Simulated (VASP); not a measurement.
All values below come from LDA (Ceperley-Alder, Perdew-Zunger), VASP's LDA PAW potentials (set 64) (plane waves; VASP).

VASP input:

POSCAR:
```
P
1
    1.6154563872    -4.5448051314     0.0000000000
    1.6154563872     4.5448051314     0.0000000000
    0.0000000000     0.0000000000     3.2382862432
P
4
Direct
  0.1211247458   0.8788752542   0.0002236437
  0.3788752542   0.6211247458   0.5002236437
  0.6211247458   0.3788752542   0.4997763563
  0.8788752542   0.1211247458   0.9997763563
```

**KPOINTS**
```
Automatic mesh
0
gamma
  10 10 9
0 0 0
```

INCAR:
```
SYSTEM = P
PREC = Accurate; ENCUT = 500; LREAL = F
LASPH = T
EDIFF = 1E-6; NELM = 100; ALGO = Normal
ISMEAR = 1; SIGMA = 0.1
IBRION = 2; NSW = 40; ISIF = 3
EDIFFG = -0.02; PSTRESS = 450
LWAVE = F; LCHARG = F
```

POTCAR, in this order: P (LDA.64 set). Program: vasp_std.

**Question.** What will the output report for the number of irreducible k-points (NKPTS), largest plane-wave count, number of space-group operations, FFT grid (NGX, NGY, NGZ)?

**Answer.** 
```yaml
number of irreducible k-points (NKPTS): 155
largest_plane_wave_count: 1225
number_of_space_group_operations: 8
FFT grid (NGX, NGY, NGZ): 36 × 36 × 24
```

The cell is phosphorus squeezed from the black structure, but it is no longer black phosphorus: the puckered layers have collapsed, and each atom has five near neighbours (one at 2.20 Å, four at 2.29 Å) instead of three. This run relaxes it under an external pressure of 45 GPa. Symmetry was kept, so distortions that lower it aren't found.
